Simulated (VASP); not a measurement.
# TiSnS4 (P6/mmm) in VASP: further runs

The runs below take TiSnS4 through relaxation of cell and atoms, with PBE.

All numbers are computed with VASP 6.6.1; they aren't measurements. Logs are shortened: lines on timing, memory, paths and dates and some standing lists are left out, and cuts for length are marked.

**1. Starting point**

It takes space group P6/mmm (No. 191, hexagonal). The conventional cell has a = 3.989 Å, b = 3.989 Å, c = 8.497 Å, α = 90.00°, β = 90.00°, γ = 120.00°. Ti (site symmetry 6/mmm) has 12 S at 3.17 Å as nearest neighbours. Sn (site symmetry 6/mmm) is surrounded by 12 S at 3.09 Å. S (site symmetry 3m) is surrounded by 3 S at 2.30 Å.

The cell was built by a generator and needn't be a form met in nature.

**2. Relaxation of cell and atoms, PBE**

The input, INCAR:

```
SYSTEM = TiSnS4
ALGO = Fast ; EDIFF = 1E-4
EDIFFG = -0.08 ; ENCUT = 520
GGA = PE ; IBRION = 2
ISIF = 3 ; ISMEAR = 0
LASPH = .True. ; LCHARG = .False.
LREAL = .False. ; LWAVE = .False.
NELM = 60 ; NSW = 24
PREC = Normal ; SIGMA = 0.15
```

The input, KPOINTS:

```
k-points
0
Gamma
  4 4 2
  0 0 0
```

The input, POSCAR:

```
TiSnS4
1.0
    3.9888277600      0.0000000000      0.0000000000
   -1.9944138800      3.4544261700      0.0000000000
    0.0000000000      0.0000000000      8.4972057000
Ti Sn S
1 1 4
Direct
    0.0000000000      0.0000000000      0.0000000000
    0.0000000000      0.0000000000      0.5000000000
    0.3333333300      0.6666666700      0.7431401600
    0.3333333300      0.6666666700      0.2568598400
    0.6666666700      0.3333333300      0.7431401600
    0.6666666700      0.3333333300      0.2568598400
```

Potentials or basis: VASP PAW PBE potentials, release 64 (Ti_sv, Sn_d, S).

Started as:

```console
cat potpaw_PBE.64/Ti_sv/POTCAR potpaw_PBE.64/Sn_d/POTCAR potpaw_PBE.64/S/POTCAR > POTCAR
mpirun -np 1 vasp_std > vasp.out
```

OUTCAR:

```text
SYSTEM = TiSnS4
   EDIFF = 1E-4
   EDIFFG = -0.08
   ENCUT = 520
   GGA = PE
   IBRION = 2
   ISIF = 3
   ISMEAR = 0
   LASPH = .True.
   LREAL = .False.
   NELM = 60
   NSW = 24
   PREC = Normal

 ion  position               nearest neighbor table
   1  0.000  0.000  0.000-
   2  0.000  0.000  0.500-   3 3.09   4 3.09   5 3.09   6 3.09   3 3.09   4 3.09   5 3.09   6 3.09
                             5 3.09   6 3.09   3 3.09   4 3.09
   3  0.333  0.667  0.743-   5 2.30   5 2.30   5 2.30   2 3.09   2 3.09   2 3.09
   4  0.333  0.667  0.257-   6 2.30   6 2.30   6 2.30   2 3.09   2 3.09   2 3.09
   5  0.667  0.333  0.743-   3 2.30   3 2.30   3 2.30   2 3.09   2 3.09   2 3.09
   6  0.667  0.333  0.257-   4 2.30   4 2.30   4 2.30   2 3.09   2 3.09   2 3.09

  LATTYP: Found a hexagonal cell.
 ALAT       =     3.9888277600
 C/A-ratio  =     2.1302513448

  Lattice vectors:

 A1 = (   3.9888277600,   0.0000000000,   0.0000000000)
 A2 = (  -1.9944138800,   3.4544261700,   0.0000000000)
 A3 = (   0.0000000000,   0.0000000000,   8.4972057000)

Analysis of symmetry for initial positions (statically):
=====================================================================
 Subroutine PRICEL returns:
 Original cell was already a primitive cell.

 Routine SETGRP: Setting up the symmetry group for a
 hexagonal supercell.

 Subroutine GETGRP returns: Found 24 space group operations
 (whereof 24 operations were pure point group operations)
 out of a pool of 24 trial point group operations.

The static configuration has the point symmetry D_6h.

Analysis of symmetry for dynamics (positions and initial velocities):
=====================================================================
 Subroutine PRICEL returns:
 Original cell was already a primitive cell.

 Routine SETGRP: Setting up the symmetry group for a
 hexagonal supercell.

 Subroutine GETGRP returns: Found 24 space group operations
 (whereof 24 operations were pure point group operations)
 out of a pool of 24 trial point group operations.

The dynamic configuration has the point symmetry D_6h.

 Subroutine INISYM returns: Found 24 space group operations
 (whereof 24 operations are pure point group operations),
 and found     1 'primitive' translations

----------------------------------------------------------------------------------------

                                     Primitive cell

  volume of cell :     117.0839

  direct lattice vectors                    reciprocal lattice vectors
     3.988827760  0.000000000  0.000000000     0.250700221  0.144741840  0.000000000
    -1.994413880  3.454426170  0.000000000     0.000000000  0.289483680  0.000000000
     0.000000000  0.000000000  8.497205700     0.000000000  0.000000000  0.117685747

  length of vectors
     3.988827760  3.988827759  8.497205700     0.289483680  0.289483680  0.117685747

  position of ions in fractional coordinates (direct lattice)
     0.000000000  0.000000000  0.000000000
     0.000000000  0.000000000  0.500000000
     0.333333330  0.666666670  0.743140160
     0.333333330  0.666666670  0.256859840
     0.666666670  0.333333330  0.743140160
     0.666666670  0.333333330  0.256859840

  ion indices of the primitive-cell ions
   primitive index   ion index
                 1           1
                 2           2
                 3           3
                 4           4
                 5           5
                 6           6

----------------------------------------------------------------------------------------

 KPOINTS: k-points

Automatic generation of k-mesh.
 Grid dimensions read from file:
 generate k-points for:    4    4    2

 Generating k-lattice:

  Cartesian coordinates                     Fractional coordinates (reciprocal lattice)
     0.062675055  0.036185460  0.000000000     0.250000000  0.000000000  0.000000000
     0.000000000  0.072370920  0.000000000     0.000000000  0.250000000  0.000000000
     0.000000000  0.000000000  0.058842873     0.000000000  0.000000000  0.500000000

  Length of vectors
     0.072370920  0.072370920  0.058842873

  Shift w.r.t. Gamma in fractional coordinates (k-lattice)
     0.000000000  0.000000000  0.000000000

 Subroutine IBZKPT returns following result:
 ===========================================

 Found      8 irreducible k-points:

 Following reciprocal coordinates:
            Coordinates               Weight
  0.000000  0.000000  0.000000      1.000000
  0.250000  0.000000  0.000000      6.000000
  0.500000  0.000000  0.000000      3.000000
  0.250000  0.250000  0.000000      6.000000
  0.000000  0.000000  0.500000      1.000000
  0.250000  0.000000  0.500000      6.000000
  0.500000  0.000000  0.500000      3.000000
  0.250000  0.250000  0.500000      6.000000
   k-points           NKPTS =      8   k-points in BZ     NKDIM =      8   number of bands    NBANDS=     30
   number of dos      NEDOS =    301   number of ions     NIONS =      6
   total plane-waves  NPLWV =  27648
   dimension x,y,z NGX =    24 NGY =   24 NGZ =   48
   dimension x,y,z NGXF=    48 NGYF=   48 NGZF=   96
   ions per type =               1   1   4
   NGX,Y,Z   is equivalent  to a cutoff of  10.00, 10.00,  9.39 a.u.
   NGXF,Y,Z  is equivalent  to a cutoff of  20.01, 20.01, 18.78 a.u.
 SYSTEM =  TiSnS4
   PREC   = normal    normal or accurate (medium, high low for compatibility)
   ISTART =      0    job   : 0-new  1-cont  2-samecut
   ICHARG =      2    charge: 1-file 2-atom 10-const
   ISPIN  =      1    spin polarized calculation?
   LNONCOLLINEAR =      F non collinear calculations
   LSORBIT =      F    spin-orbit coupling
   LASPH  =      T    aspherical Exc in radial PAW
   ENCUT  =  520.0 eV  38.22 Ry    6.18 a.u.   7.42  7.42 15.80*2*pi/ulx,y,z
   NELM   =     60;   NELMIN=  2; NELMDL= -5     # of ELM steps
   EDIFF  = 0.1E-03   stopping-criterion for ELM
   LREAL  =      F    real-space projection
   EDIFFG = -.8E-01   stopping-criterion for IOM
   NSW    =     24    number of steps for IOM
   IBRION =      2    ionic relax: 0-MD 1-quasi-New 2-CG
   NFREE  =      1    steps in history (QN), initial steepest desc. (CG)
   ISIF   =      3    stress and relaxation
   ISYM   =      2    0-nonsym 1-usesym 2-fastsym
   POTIM  = 0.5000    time-step for ionic-motion
   TEBEG  =    0.0;   TEEND  =   0.0 temperature during run
   PSTRESS=    0.0 pullay stress
   NELECT =      50.0000    total number of electrons
   NUPDOWN=      -1.0000    fix difference up-down
   EMIN   =  10.00;   EMAX   =-10.00  energy-range for DOS
   EFERMI =   0.00;   METHOD = LEGACY
   ISMEAR =     0;   SIGMA  =   0.15  broadening in eV -4-tet -1-fermi 0-gaus
   EFERMI_NEDOS =   21; number of points for ismear=-14 and -15
   IALGO  =     68    algorithm
   IMIX   =      4    mixing-type and parameters
     AMIX     =   0.40;   BMIX     =  1.00
     AMIX_MAG =   1.60;   BMIX_MAG =  1.00
  volume/ion in A,a.u.               =      19.51       131.69
  Fermi-wavevector in a.u.,A,eV,Ry     =   1.232818  2.329689 20.678690  1.519841
  Thomas-Fermi vector in A             =   2.367573
   LORBIT       =      0    0 simple, 1 ext, 2 COOP (PROOUT), +10 PAW based schemes
   GGA     = PE    functional components
   LHFCALC =     F    Hartree Fock is set to
   AEXX    =    0.0000 exact exchange contribution
   IVDW    =     0    specifies the selected vdW correction
   LEPSILON=     F    determine dielectric tensor
   LRPA    =     F    only Hartree local field effects (RPA)
 conjugate gradient relaxation of ions
 non-spin polarized calculation
 RMM-DIIS sequential band-by-band and
 Gauss-broadening in eV      SIGMA  =   0.15
  energy-cutoff  :      520.00
  volume of cell :      117.08
 maximum number of plane-waves:      3181
   NGX = 15   NGY = 15   NGZ = 31

--------------------------------------- Ionic step        1  -------------------------------------------

 number of electron      50.0000015 magnetization

 Free energy of the ion-electron system (eV)
  ---------------------------------------------------
  ext. energy  EPLUGINS =         0.00000000
  ---------------------------------------------------
  free energy    TOTEN  =       -23.85592658 eV

  energy without entropy =      -23.78503504  energy(sigma->0) =      -23.82048081

------------------------ aborting loop because EDIFF is reached ----------------------------------------

  FORCE on cell =-STRESS in cart. coord.  units (eV):
  Direction    XX          YY          ZZ          XY          YZ          ZX
  --------------------------------------------------------------------------------------
  -------------------------------------------------------------------------------------
  Total        9.6272330      9.6272330    -10.7741330     -0.0000000      0.0000000      0.0000000
  in kB      131.7391129    131.7391128   -147.4332997     -0.0000000      0.0000000      0.0000000
  external PRESSURE =      38.6816420 kB  Pullay stress =       0.0000000 kB
[... 101 lines left out ...]
  FREE ENERGIE OF THE ION-ELECTRON SYSTEM (eV)
  ---------------------------------------------------
  free  energy   TOTEN  =       -26.2262057540 eV

  energy  without entropy=      -26.1619841064  energy(sigma->0) =      -26.19409493

[... ionic steps 4 to 18 ...]

--------------------------------------- Ionic step       19  -------------------------------------------

 number of electron      50.0000038 magnetization

------------------------ aborting loop because EDIFF is reached ----------------------------------------

  FORCE on cell =-STRESS in cart. coord.  units (eV):
  Direction    XX          YY          ZZ          XY          YZ          ZX
  --------------------------------------------------------------------------------------
  -------------------------------------------------------------------------------------
  Total        0.7597421      0.7597421     -0.5101297      0.0000000     -0.0000000      0.0000000
  in kB       11.1122948     11.1122948     -7.4613629      0.0000000     -0.0000000      0.0000000
  external PRESSURE =       4.9210756 kB  Pullay stress =       0.0000000 kB
[... 65 lines left out ...]
  energy  without entropy=      -27.3648057272  energy(sigma->0) =      -27.37079165

--------------------------------------- Ionic step       21  -------------------------------------------

 number of electron      50.0000053 magnetization

 Free energy of the ion-electron system (eV)
  ---------------------------------------------------
  ext. energy  EPLUGINS =         0.00000000
  ---------------------------------------------------
  free energy    TOTEN  =       -27.38987120 eV

  energy without entropy =      -27.37005917  energy(sigma->0) =      -27.37996518

 E-fermi :   8.4615     XC(G=0): -10.8117

 val. band max:        8.3891834670   @ k =   0.2500   0.2500   0.0000
 cond. band min:       8.5572926875   @ k =   0.5000   0.0000   0.5000
 fundamental gap:      0.1681092206
 Fermi energy:         8.4615337225

 k-point     1 :       0.0000    0.0000    0.0000
  band No.  band energies     occupation
      1     -49.5145      2.00000
      2     -25.8232      2.00000
      3     -25.8231      2.00000
      4     -25.6454      2.00000
      5     -13.8088      2.00000
      6     -13.8088      2.00000
[... 286 lines left out ...]
  FREE ENERGIE OF THE ION-ELECTRON SYSTEM (eV)
  ---------------------------------------------------
  free  energy   TOTEN  =       -27.3898712013 eV

  energy  without entropy=      -27.3700591669  energy(sigma->0) =      -27.37996518

 reached required accuracy - stopping structural energy minimisation
```

Run time: 3.6 min. Hardware: 1 thread of Intel Xeon 6975P-C (Granite Rapids), shared host; peak memory 0.19 GiB.

What came out:

```yaml
Free_energy: -27.3899 eV
Relaxed_volume: 18.19 Å³/atom
Relaxed_cell: a = 4.566 Å, b = 4.566 Å, c = 6.046 Å, α = 90.00°, β = 90.00°, γ = 120.00°
Space_group_after_relaxing_to_0.05_Å: P6/mmm (No. 191)
Energy_gained_by_relaxing: 589.0 meV/atom
Ionic_steps: 21
Pressure_after_relaxing: 0.4 GPa
Largest_force_after_relaxing: 0.078 eV/Å
Band_gap_on_the_k_mesh: none (metal or under the smearing width)
```

Forces on the atoms (eV/Å):
```
Ti   0.000  0.000  0.000
Sn   0.000  0.000  0.000
S    0.000  0.000 -0.078
S    0.000  0.000  0.078
S    0.000  0.000 -0.078
S    0.000  0.000  0.078
```

Stress tensor (GPa, compression positive):
```
 0.65  0.00  0.00
 0.00  0.65  0.00
 0.00  0.00 -0.13
```

The path:
| step | energy change (eV) | largest force (eV/Å) | pressure (GPa) | volume (Å³) |
| --- | --- | --- | --- | --- |
| 1 | 0.0000 | 1.0420 | 3.87 | 117.08 |
| 2 | -1.9094 | 0.9941 | -4.02 | 124.14 |
| 3 | -2.3703 | 0.9270 | -6.81 | 127.39 |
| 4 | -3.1105 | 0.8556 | -1.36 | 112.04 |
| 5 | -3.1294 | 0.5925 | 5.79 | 102.07 |
| 6 | -3.1680 | 0.6001 | 3.26 | 104.90 |
| 7 | -3.1751 | 0.7442 | 0.72 | 108.44 |
| 8 | -3.1806 | 0.6592 | 1.89 | 106.61 |
| 9 | -3.2885 | 0.3654 | 1.08 | 107.70 |
| 10 | -3.3662 | 0.0839 | -0.07 | 109.13 |
| 11 | -3.4478 | 0.3444 | -1.66 | 112.01 |
| 12 | -1.8186 | 6.3595 | 10.24 | 117.73 |
| 13 | -3.4673 | 0.3298 | -1.75 | 112.34 |
| 14 | -3.3237 | 0.6459 | 0.47 | 115.04 |
| 15 | -3.4885 | 0.1909 | -1.33 | 113.41 |
| 16 | -3.4959 | 0.0358 | -1.56 | 113.02 |
| 17 | -3.3155 | 0.9368 | 4.81 | 107.37 |
| 18 | -3.5054 | 0.1559 | -0.83 | 112.14 |
| 19 | -3.5205 | 0.0641 | 0.49 | 109.54 |
| 20 | -3.5209 | 0.0606 | 0.43 | 109.41 |
| 21 | -3.5339 | 0.0781 | 0.39 | 109.15 |

Final structure:
```xyz
6
Lattice="4.5659 0.0000 0.0000 -2.2830 3.9542 0.0000 0.0000 0.0000 6.0457" Properties=species:S:1:pos:R:3 pbc="T T T"
Ti    0.0000    0.0000    0.0000
Sn    0.0000    0.0000    3.0229
S     0.0000    2.6361    4.8889
S     0.0000    2.6361    1.1568
S     2.2830    1.3181    4.8889
S     2.2830    1.3181    1.1568
```

Caveat: the k mesh is coarse (spacing up to 0.45 Å⁻¹), so the values aren't converged; the relaxation stopped at a loose force limit of 0.08 eV/Å, so its end isn't a converged minimum.

**3. Relaxation of cell and atoms, PBE**

This run uses another cell than the first one, of 23.54 Å³/atom, 1.206 times its volume.

INCAR is that of step 2.

KPOINTS is that of step 2.

The input, POSCAR:

```
TiSnS4
1.0
    4.3556013800      0.0000000000      0.0000000000
   -2.1778006900      3.7720614500      0.0000000000
    0.0000000000      0.0000000000      8.5955863700
Ti Sn S
1 1 4
Direct
    0.0000000000      0.0000000000      0.0000000000
    0.3333333300      0.6666666700      0.5000000000
    0.3333333300      0.6666666700      0.2368772100
    0.3333333300      0.6666666700      0.7631227900
    0.0000000000      0.0000000000      0.2777976700
    0.0000000000      0.0000000000      0.7222023300
```

Potentials or basis: VASP PAW PBE potentials, release 64 (Ti_sv, Sn_d, S).

Started as:

```console
cat potpaw_PBE.64/Ti_sv/POTCAR potpaw_PBE.64/Sn_d/POTCAR potpaw_PBE.64/S/POTCAR > POTCAR
mpirun -np 1 vasp_std > vasp.out
```

It took 4.4 min on 1 thread of Intel Xeon 6975P-C (Granite Rapids), shared host; peak memory 0.21 GiB.

It converged, with:

```yaml
Free_energy: -31.4823 eV
Relaxed_volume: 21.32 Å³/atom
Relaxed_cell: a = 3.503 Å, b = 3.503 Å, c = 12.038 Å, α = 90.00°, β = 90.00°, γ = 120.00°
Space_group_after_relaxing_to_0.05_Å: P-6m2 (No. 187)
Energy_gained_by_relaxing: 1381.1 meV/atom
Ionic_steps: 23
Pressure_after_relaxing: 0.5 GPa
Largest_force_after_relaxing: 0.058 eV/Å
Band_gap_on_the_k_mesh: 0.03 eV, indirect (least direct gap 0.55 eV)
```

Forces in eV/Å, atoms in the order of the input:
```
Ti   0.000  0.000  0.000
Sn   0.000  0.000  0.000
S    0.000  0.000 -0.030
S    0.000  0.000  0.030
S    0.000  0.000  0.058
S    0.000  0.000 -0.058
```

Step by step:
```tsv
step	energy change (eV)	largest force (eV/Å)	pressure (GPa)	volume (Å³)
1	0.0000	5.4806	7.37	141.22
2	-1.8658	1.7660	-6.73	164.24
3	-1.8930	2.0129	-5.27	161.25
4	-3.1364	1.9283	-3.44	150.33
5	-3.5523	2.9503	3.36	137.69
6	-3.6203	1.8483	1.00	141.30
7	-4.4745	2.4189	-0.26	136.68
8	-5.2682	3.0412	2.06	131.67
9	-5.9363	4.5764	0.12	133.88
10	-5.9390	4.3367	0.03	133.79
11	-6.7471	0.9378	-3.88	134.87
12	-6.9368	0.8466	-5.20	135.20
13	-7.2484	0.8726	-6.01	135.42
14	-8.1091	0.6040	-4.28	134.13
15	-8.0736	1.4078	-2.16	133.02
16	-8.1303	0.8032	-3.90	133.88
17	-8.1909	0.8946	3.41	124.58
18	-8.2390	0.5650	0.11	128.14
19	-8.2777	0.3171	0.09	128.15
20	-8.2839	0.1812	0.11	128.15
21	-8.2841	0.1768	-0.11	128.15
22	-8.2863	0.0387	0.61	127.88
23	-8.2864	0.0585	0.53	127.92
```

Final structure:
```yaml
crystal:
  lattice:
    - [3.50288, 0.00000, 0.00000]
    - [-1.75144, 3.03358, 0.00000]
    - [0.00000, 0.00000, 12.03771]
  atoms:
    - { symbol: Ti, position: [0.00000, 0.00000, 0.00000] }
    - { symbol: Sn, position: [0.33333, 0.66667, 0.50000] }
    - { symbol: S, position: [0.33333, 0.66667, 0.12110] }
    - { symbol: S, position: [0.33333, 0.66667, 0.87890] }
    - { symbol: S, position: [0.00000, 0.00000, 0.36425] }
    - { symbol: S, position: [0.00000, 0.00000, 0.63575] }
```

Levels at points of the mesh, in eV from the valence-band top:
```csv
k point,band 23,band 24,band 25,band 26,band 27,band 28
"(0.00, 0.00, 0.00)",-0.13,-0.13,0.00,0.98,1.68,2.21
"(0.50, 0.00, 0.00)",-0.97,-0.84,-0.60,0.03,0.67,1.63
"(0.00, 0.00, 0.50)",-0.80,-0.13,-0.13,1.32,1.68,2.21
"(0.50, 0.00, 0.50)",-1.02,-0.82,-0.76,0.20,0.70,1.63
```

Caveat: spin-orbit coupling is left out, which moves the levels of the heavy elements; this functional lacks dispersion, which binds the layers, so the pressure and a relaxed spacing across them are unreliable; the relaxation stopped at a loose force limit of 0.08 eV/Å, so its end isn't a converged minimum. A k mesh can miss the band edges.
